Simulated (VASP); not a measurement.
Wanted: the native input for a VASP 6.6.1 run.

| Property | Result |
| --- | --- |
| Task | single point |
| Functional | r2SCAN |
| Potentials or basis | VASP PAW PBE potentials, release 64 (Lu, As) |
| Cutoff | 520 eV |
| k mesh | 4 × 4 × 4 |
| Occupations | fermi-dirac, width 0.1 eV |
| Spin | no spin polarisation |
| Dipole correction | no |
| Further INCAR settings | ALGO = Normal; EDIFF = 1e-06; NBANDS = 28 |

Crystal: LuAs3.

```
Lu As
1.0
     4.43473    0.00990   -0.01394
     0.00990    4.40968   -0.00601
    -0.01394   -0.00601    4.42528
Lu As
1 3
Direct
  0.00844 0.98037 0.97241
  0.00429 0.49171 0.49714
  0.51665 0.03673 0.52251
  0.50252 0.50743 0.98033
```

The cell was built by a generator and needn't be a form met in nature.

The input as run:

POSCAR

```
LuAs3
1.0
    4.4347304200      0.0098955600     -0.0139382500
    0.0098955600      4.4096844100     -0.0060092100
   -0.0139382500     -0.0060092100      4.4252815600
Lu As
1 3
Direct
    0.0084410000      0.9803660000      0.9724100000
    0.0042900000      0.4917110000      0.4971370000
    0.5166510000      0.0367320000      0.5225080000
    0.5025170000      0.5074300000      0.9803300000
```

INCAR.step1

```
  PREC = Accurate
  ENCUT = 520
  ISMEAR = -5
  SIGMA = 0.1
  LREAL = False
  LASPH = True
  NELM = 100
  NBANDS = 28
  GGA = PE
  ALGO = Normal
  EDIFF = 1E-4
  LWAVE = True
  LCHARG = False
```

INCAR.step2

```
  PREC = Accurate
  ENCUT = 520
  EDIFF = 1E-6
  ISMEAR = -1
  SIGMA = 0.1
  LREAL = False
  LASPH = True
  NELM = 100
  ALGO = Normal
  ISIF = 2
  LWAVE = False
  LCHARG = False
  METAGGA = R2SCAN
  LMIXTAU = True
  LORBIT = 11
  NBANDS = 28
  ISTART = 1
```

KPOINTS

```
regular mesh
0
Gamma
  4 4 4
```

Potentials or basis: VASP PAW PBE potentials, release 64 (Lu, As).

Launch:

```sh
$ cat potpaw_PBE.64/Lu/POTCAR potpaw_PBE.64/As/POTCAR > POTCAR
$ cp INCAR.step1 INCAR
$ mpirun -np 1 vasp_std > vasp.out
$ cp INCAR.step2 INCAR
$ mpirun -np 1 vasp_std > vasp.out
```

Results of the run:

```json
{"Pressure": "-5.3 GPa", "Largest force": "0.459 eV/Å", "Band gap on the k mesh": "none (metal or under the smearing width)", "Valence electrons inside the program's atomic spheres": "Lu 22.96; As 2.70"}
```

Caveat: the PAW data sets were made with another functional, which shifts forces and pressure a little; tetrahedron occupations give inexact forces and stress in metals.

Run time: 110 s on 1 thread of Intel(R) Xeon(R) 6975P-C (Granite Rapids) (shared host), peak memory 0.27 GiB.
